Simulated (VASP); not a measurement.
Energy against volume of TlBr (CsCl type). All values below come from vdW-DF2, VASP's PBE PAW potentials (set 64) (plane waves; VASP). Settings: 520 eV cut-off, 7×7×7 Γ-centred mesh, Gaussian smearing of 0.050 eV, potentials Tl_d Br.

| V (Å³/atom) | E (eV/atom) |
|---|---|
| 33.589 | -0.49893 |
| 34.661 | -0.50627 |
| 35.733 | -0.50866 |
| 36.805 | -0.50691 |

Question: Fit these four points and predict the energy of the run at 37.877 Å³/atom.

Answer: A cubic in V^(−2/3), the third-order Birch-Murnaghan form, passes through the four points with V0 = 35.78 Å³/atom and B0 = 20 GPa, and gives -0.5017 eV/atom there. The run gave -0.5017 eV/atom, +0.0 meV/atom from the fit; all five points give B0 = 20 GPa.

The compound is TlBr in the CsCl type structure. It was relaxed first, which changed the volume by +13 %.
